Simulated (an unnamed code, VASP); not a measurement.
# Cross-check of SiC ((6,0) SiC nanotube) between VASP and the unnamed code, part 2 of 3

Wanted: the spread between two codes on one cell, functional and k mesh. Of the first pair: The structure shown is the start of the unnamed-code relaxation below; VASP solves that cell, so the two are compared at the walk's first step.

VASP 6.6.1 and the unnamed code.

So far: Set-up; the unnamed code: relaxation, PBE.

**3. VASP: single point, PBE, start cell, pair 1**

Level of this step: PBE; plane waves and PAW (Si, C) (VASP).

The same cell, functional, mesh and smearing now go to VASP, with its own data sets.

Lines of VASP's logs that name or quote its potential files are left out.

Input file INCAR:

```
SYSTEM = SiC
PREC = Accurate
ENCUT = 520
EDIFF = 1E-06
NELM = 120
ISMEAR = -1
SIGMA = 0.05
LREAL = .FALSE.
ALGO = Normal
GGA = PE
NBANDS = 72
LORBIT = 11
LWAVE = .FALSE.
LCHARG = .FALSE.
ISIF = 2
LASPH = .TRUE.
GGA_COMPAT = .FALSE.
EFERMI = MIDGAP
KPAR = 4
```

Input file POSCAR:

```
SiC
1.0
   12.7210000000      0.0000000000      0.0000000000
    0.0000000000     12.7210000000      0.0000000000
    0.0000000000      0.0000000000      5.3700000000
Si C
12 12
Direct
    0.7327467966      0.5000106910      0.0000000000
    0.2984553101      0.6163787438      0.5000000000
    0.2984553101      0.3836426382      0.5000000000
    0.5000106910      0.7327467966      0.5000000000
    0.5000106910      0.2672745853      0.5000000000
    0.7015660718      0.6163787438      0.5000000000
    0.7015660718      0.3836426382      0.5000000000
    0.2672745853      0.5000106910      0.0000000000
    0.3836426382      0.7015660718      0.0000000000
    0.3836426382      0.2984553101      0.0000000000
    0.6163787438      0.7015660718      0.0000000000
    0.6163787438      0.2984553101      0.0000000000
    0.2672745853      0.5000106910      0.3333333333
    0.3836426382      0.7015660718      0.3333333333
    0.3836426382      0.2984553101      0.3333333333
    0.6163787438      0.7015660718      0.3333333333
    0.6163787438      0.2984553101      0.3333333333
    0.7327467966      0.5000106910      0.3333333333
    0.2984553101      0.6163787438      0.8333333333
    0.2984553101      0.3836426382      0.8333333333
    0.5000106910      0.7327467966      0.8333333333
    0.5000106910      0.2672745853      0.8333333333
    0.7015660718      0.6163787438      0.8333333333
    0.7015660718      0.3836426382      0.8333333333
```

Input file KPOINTS:

```
Automatic mesh
0
Gamma
1 1 15
0 0 0
```

The projector-augmented-wave data sets are Si and C (PBE family, release 64).

Started as:

```
$ mpirun -np 4 vasp_std
```

Numbers of over 12 decimals in the logs are rounded to 6 here.

The program printed:

```text
[banner, memory and clock lines left out]
running    4 mpi-ranks, on    1 nodes
 distrk:  each k-point on    1 cores,    4 groups
 distr:  one band on    1 cores,    1 groups

 POSCAR found type information on POSCAR SiC
 POSCAR found :  2 types and      24 ions
|                                                                             |
|               ----> ADVICE to this user running VASP <----                  |
|                                                                             |
|     You have a (more or less) 'large supercell' and for larger cells it     |
|     might be more efficient to use real-space projection operators.         |
|     Therefore, try LREAL= Auto in the INCAR file.                           |
|     Mind: For very accurate calculation, you might also keep the            |
|     reciprocal projection scheme (i.e. LREAL=.FALSE.).                      |
|                                                                             |

 LDA part: xc-table for (Slater+PW92), standard interpolation
 POSCAR, INCAR and KPOINTS ok, starting setup
 FFT: planning ... GRIDC
 FFT: planning ... GRID_SOFT
 FFT: planning ... GRID
 WAVECAR not read
 entering main loop
       N       E                     dE             d eps       ncg     rms          rms(c)
DAV:   1     0.594263614482E+03    0.59426E+03   -0.34887E+04  1152   0.103E+03
DAV:   2    -0.870577439108E+02   -0.68132E+03   -0.64074E+03  1616   0.217E+02
DAV:   3    -0.194014567137E+03   -0.10696E+03   -0.10519E+03  1456   0.828E+01
DAV:   4    -0.199843065438E+03   -0.58285E+01   -0.58050E+01  1480   0.229E+01
DAV:   5    -0.200067934279E+03   -0.22487E+00   -0.22465E+00  1576   0.406E+00    0.344E+01
DAV:   6    -0.165024241790E+03    0.35044E+02   -0.10123E+02  1296   0.259E+01    0.143E+01
DAV:   7    -0.164208620592E+03    0.81562E+00   -0.72582E+00  1536   0.707E+00    0.668E+00
DAV:   8    -0.163697470942E+03    0.51115E+00   -0.73039E-01  1544   0.244E+00    0.243E+00
DAV:   9    -0.163561018659E+03    0.13645E+00   -0.21306E-01  1400   0.128E+00    0.586E-01
DAV:  10    -0.163555981979E+03    0.50367E-02   -0.35299E-02  1416   0.516E-01    0.313E-01
DAV:  11    -0.163551608468E+03    0.43735E-02   -0.19456E-02  1320   0.350E-01    0.190E-01
DAV:  12    -0.163555595501E+03   -0.39870E-02   -0.43755E-03  1312   0.189E-01    0.963E-02
DAV:  13    -0.163559314941E+03   -0.37194E-02   -0.23463E-03  1248   0.134E-01    0.593E-02
DAV:  14    -0.163562156905E+03   -0.28420E-02   -0.65600E-04  1312   0.855E-02    0.418E-02
DAV:  15    -0.163563797269E+03   -0.16404E-02   -0.14304E-04  1352   0.381E-02    0.215E-02
DAV:  16    -0.163564945895E+03   -0.11486E-02   -0.14402E-04  1280   0.313E-02    0.138E-02
DAV:  17    -0.163565031473E+03   -0.85578E-04   -0.14846E-05  1352   0.920E-03    0.578E-03
DAV:  18    -0.163565033557E+03   -0.20839E-05   -0.54405E-06  1144   0.568E-03    0.222E-03
DAV:  19    -0.163565036829E+03   -0.32724E-05   -0.63261E-07   912   0.243E-03    0.108E-03
DAV:  20    -0.163565039288E+03   -0.24586E-05   -0.42467E-07   976   0.172E-03    0.375E-04
DAV:  21    -0.163565040119E+03   -0.83098E-06   -0.71068E-08   944   0.777E-04
   1 F= -.16356504E+03 E0= -.16356470E+03  d E =-.678575E-03
```

From OUTCAR (step 3):

```text
ion  position               nearest neighbor table
   1  0.733  0.500  0.000-  23 1.77  24 1.77  18 1.79  11 2.96  12 2.96   7 3.09   6 3.09   6 3.09
                             7 3.09
   2  0.298  0.616  0.500-  13 1.77  14 1.77  19 1.79   3 2.96   4 2.96   8 3.09   8 3.09   9 3.09
                             9 3.09
   3  0.298  0.384  0.500-  13 1.77  15 1.77  20 1.79   2 2.96   5 2.96   8 3.09   8 3.09  10 3.09
                            10 3.09
   4  0.500  0.733  0.500-  14 1.77  16 1.77  21 1.79   6 2.96   2 2.96  11 3.09   9 3.09   9 3.09
                            11 3.09
   5  0.500  0.267  0.500-  15 1.77  17 1.77  22 1.79   7 2.96   3 2.96  12 3.09  10 3.09  10 3.09
                            12 3.09
   6  0.702  0.616  0.500-  18 1.77  16 1.77  23 1.79   7 2.96   4 2.96   1 3.09   1 3.09  11 3.09
                            11 3.09
   7  0.702  0.384  0.500-  18 1.77  17 1.77  24 1.79   6 2.96   5 2.96   1 3.09   1 3.09  12 3.09
                            12 3.09
   8  0.267  0.500  0.000-  19 1.77  20 1.77  13 1.79   9 2.96  10 2.96   3 3.09   2 3.09   2 3.09
                             3 3.09
   9  0.384  0.702  0.000-  21 1.77  19 1.77  14 1.79  11 2.96   8 2.96   4 3.09   4 3.09   2 3.09
                             2 3.09
  10  0.384  0.298  0.000-  22 1.77  20 1.77  15 1.79  12 2.96   8 2.96   5 3.09   5 3.09   3 3.09
                             3 3.09
  11  0.616  0.702  0.000-  21 1.77  23 1.77  16 1.79   9 2.96   1 2.96   4 3.09   4 3.09   6 3.09
                             6 3.09
  12  0.616  0.298  0.000-  22 1.77  24 1.77  17 1.79  10 2.96   1 2.96   5 3.09   5 3.09   7 3.09
                             7 3.09
  13  0.267  0.500  0.333-   2 1.77   3 1.77   8 1.79
  14  0.384  0.702  0.333-   4 1.77   2 1.77   9 1.79
  15  0.384  0.298  0.333-   5 1.77   3 1.77  10 1.79
  16  0.616  0.702  0.333-   4 1.77   6 1.77  11 1.79
  17  0.616  0.298  0.333-   5 1.77   7 1.77  12 1.79
  18  0.733  0.500  0.333-   6 1.77   7 1.77   1 1.79
  19  0.298  0.616  0.833-   8 1.77   9 1.77   2 1.79
  20  0.298  0.384  0.833-   8 1.77  10 1.77   3 1.79
  21  0.500  0.733  0.833-   9 1.77  11 1.77   4 1.79
  22  0.500  0.267  0.833-  10 1.77  12 1.77   5 1.79
  23  0.702  0.616  0.833-   1 1.77  11 1.77   6 1.79
  24  0.702  0.384  0.833-   1 1.77  12 1.77   7 1.79

  LATTYP: Found a simple tetragonal cell.
 ALAT       =    12.7210000000
 C/A-ratio  =     0.4221366245

 Subroutine GETGRP returns: Found  8 space group operations
 (whereof  1 operations were pure point group operations)

The static configuration has the point symmetry C_1 .
 The point group associated with its full space group is C_4v.

 Found      8 irreducible k-points:

   k-points           NKPTS =      8   k-points in BZ     NKDIM =      8   number of bands    NBANDS=     72

   dimension x,y,z NGX =    96 NGY =   96 NGZ =   40
   dimension x,y,z NGXF=   192 NGYF=  192 NGZF=   80

   ENCUT  =  520.0 eV  38.22 Ry    6.18 a.u.  23.65 23.65  9.98*2*pi/ulx,y,z

   NELECT =      96.0000    total number of electrons

 k-points in reciprocal lattice and weights: Automatic mesh
   0.00000000  0.00000000  0.00000000       0.067
   0.00000000  0.00000000  0.06666667       0.133
   0.00000000  0.00000000  0.13333333       0.133
   0.00000000  0.00000000  0.20000000       0.133
   0.00000000  0.00000000  0.26666667       0.133
   0.00000000  0.00000000  0.33333333       0.133
   0.00000000  0.00000000  0.40000000       0.133
   0.00000000  0.00000000  0.46666667       0.133

 average (electrostatic) potential at core
       1 -90.0281       2 -90.0276       3 -90.0276       4 -90.0281       5 -90.0281
       6 -90.0276       7 -90.0276       8 -90.0281       9 -90.0276      10 -90.0276
      11 -90.0276      12 -90.0276      13 -54.3655      14 -54.3655      15 -54.3655
      16 -54.3655      17 -54.3655      18 -54.3655      19 -54.3655      20 -54.3655
      21 -54.3655      22 -54.3655      23 -54.3655      24 -54.3655

 E-fermi :  -0.6664

 k-point     1 :       0.0000    0.0000    0.0000
  band No.  band energies     occupation
    ...
     44      -1.7931      2.00000
     45      -1.6115      2.00000
     46      -1.6115      2.00000
     47      -0.9835      1.99649
     48      -0.9772      1.99602
     49      -0.3974      0.00918
     50       0.5828      0.00000
     51       0.5828      0.00000
     52       1.2654      0.00000
     53       1.3434      0.00000
    ...

 k-point     2 :       0.0000    0.0000    0.0667
  band No.  band energies     occupation
    ...
     44      -1.8688      2.00000
     45      -1.6046      2.00000
     46      -1.6046      2.00000
     47      -1.0300      1.99861
     48      -1.0237      1.99843
     49      -0.3276      0.00228
     50       0.6543      0.00000
     51       0.6543      0.00000
     52       1.2930      0.00000
     53       1.3717      0.00000
    ...

 k-point     3 :       0.0000    0.0000    0.1333
  band No.  band energies     occupation
    ...
     44      -2.0683      2.00000
     45      -1.5851      2.00000
     46      -1.5851      2.00000
     47      -1.1600      1.99990
     48      -1.1534      1.99988
     49      -0.1493      0.00006
     50       0.8412      0.00000
     51       0.8412      0.00000
     52       1.3687      0.00000
     53       1.4502      0.00000
    ...

  Total       10.8964753     10.8964753     -0.3270161      0.0000000      0.0000000      0.0000000
  in kB       20.0899951     20.0899951     -0.6029245      0.0000000      0.0000000      0.0000000
  external PRESSURE =      13.1923552 kB  Pullay stress =       0.0000000 kB

  energy-cutoff  :      520.00
  volume of cell :      868.99
      direct lattice vectors                 reciprocal lattice vectors
    12.721000000  0.000000000  0.000000000     0.078610172  0.000000000  0.000000000
     0.000000000 12.721000000  0.000000000     0.000000000  0.078610172  0.000000000
     0.000000000  0.000000000  5.370000000     0.000000000  0.000000000  0.186219739

 POSITION                                       TOTAL-FORCE (eV/Angst)
 -----------------------------------------------------------------------------------
      9.32127      6.36064      0.00000        -0.435544     -0.000000      0.430393
      3.79665      7.84095      2.68500         0.372495     -0.214951      0.429215
      3.79665      4.88032      2.68500         0.372495      0.214951      0.429215
      6.36064      9.32127      2.68500         0.000000     -0.435544      0.430393
      6.36064      3.40000      2.68500         0.000000      0.435544      0.430393
      8.92462      7.84095      2.68500        -0.372495     -0.214951      0.429215
      8.92462      4.88032      2.68500        -0.372495      0.214951      0.429215
      3.40000      6.36064      0.00000         0.435544      0.000000      0.430393
      4.88032      8.92462      0.00000         0.214951     -0.372495      0.429215
      4.88032      3.79665      0.00000         0.214951      0.372495      0.429215
      7.84095      8.92462      0.00000        -0.214951     -0.372495      0.429215
      7.84095      3.79665      0.00000        -0.214951      0.372495      0.429215
      3.40000      6.36064      1.79000        -1.048538      0.000000     -0.429514
      4.88032      8.92462      1.79000        -0.526186      0.911029     -0.429654
      4.88032      3.79665      1.79000        -0.526186     -0.911029     -0.429654
      7.84095      8.92462      1.79000         0.526186      0.911029     -0.429654
      7.84095      3.79665      1.79000         0.526186     -0.911029     -0.429654
      9.32127      6.36064      1.79000         1.048538      0.000000     -0.429514
      3.79665      7.84095      4.47500        -0.911029      0.526186     -0.429654
      3.79665      4.88032      4.47500        -0.911029     -0.526186     -0.429654
      6.36064      9.32127      4.47500         0.000000      1.048538     -0.429514
      6.36064      3.40000      4.47500         0.000000     -1.048538     -0.429514
      8.92462      7.84095      4.47500         0.911029      0.526186     -0.429654
      8.92462      4.88032      4.47500         0.911029     -0.526186     -0.429654
 -----------------------------------------------------------------------------------
    total drift:                                0.000003     -0.000001      0.001090

  FREE ENERGIE OF THE ION-ELECTRON SYSTEM (eV)
  ---------------------------------------------------
  free  energy   TOTEN  =      -163.5650401188 eV

  energy  without entropy=     -163.5643615434  energy(sigma->0) =     -163.56470083

 total charge
# of ion       s       p       d       tot
------------------------------------------
    1        0.741   0.980   0.000   1.721
    2        0.741   0.980   0.000   1.721
    3        0.741   0.980   0.000   1.721
    4        0.741   0.980   0.000   1.721
    5        0.741   0.980   0.000   1.721
    6        0.741   0.980   0.000   1.721
    7        0.741   0.980   0.000   1.721
    8        0.741   0.980   0.000   1.721
    9        0.741   0.980   0.000   1.721
   10        0.741   0.980   0.000   1.721
   11        0.741   0.980   0.000   1.721
   12        0.741   0.980   0.000   1.721
   13        0.852   1.695   0.000   2.547
   14        0.852   1.695   0.000   2.547
   15        0.852   1.695   0.000   2.547
   16        0.852   1.695   0.000   2.547
   17        0.852   1.695   0.000   2.547
   18        0.852   1.695   0.000   2.547
   19        0.852   1.695   0.000   2.547
   20        0.852   1.695   0.000   2.547
   21        0.852   1.695   0.000   2.547
   22        0.852   1.695   0.000   2.547
   23        0.852   1.695   0.000   2.547
   24        0.852   1.695   0.000   2.547
--------------------------------------------------
tot         19.111  32.104   0.000  51.215

[... 3 further parts left out ...]
```

**4. Comparison**

Known differences besides the potentials themselves: the cutoff is 420 eV in the unnamed code and 520 eV in VASP. Total energies have different zeros and are not compared.

Forces on 10 of the 24 atoms, those with the largest forces and the largest differences (eV/Å; atoms numbered as in POSCAR):

| atom | unnamed code x, y, z | VASP x, y, z |
| --- | --- | --- |
| Si2 | 0.367, -0.212, 0.426 | 0.372, -0.215, 0.429 |
| Si3 | 0.367, 0.212, 0.426 | 0.372, 0.215, 0.429 |
| Si7 | -0.367, 0.212, 0.426 | -0.372, 0.215, 0.429 |
| C14 | -0.524, 0.908, -0.427 | -0.526, 0.911, -0.430 |
| C15 | -0.524, -0.908, -0.427 | -0.526, -0.911, -0.430 |
| C16 | 0.524, 0.908, -0.427 | 0.526, 0.911, -0.430 |
| C19 | -0.908, 0.524, -0.427 | -0.911, 0.526, -0.430 |
| C20 | -0.908, -0.524, -0.427 | -0.911, -0.526, -0.430 |
| C23 | 0.908, 0.524, -0.427 | 0.911, 0.526, -0.430 |
| C24 | 0.908, -0.524, -0.427 | 0.911, -0.526, -0.430 |

The forces differ by 3.3 meV/Å r.m.s., which is 0.6 % of the r.m.s. force of 0.526 eV/Å (both taken over all components).

(Continued in part 3 of 3.)

[Lines on the potential files, build, host, timing and source positions are cut from VASP's logs without a mark.]

[Logs are printed without paths, hosts, clocks, repeated set-up lines and the standing remarks that a program may print on its own settings, such as how far it seeks lower states.]

[Hosts, paths, dates, database ids (printed as entryN), source tags and the programs' standing remarks are cut or masked in the printed files.]

[VASP runs that did not converge can be left out without a line of their own.]
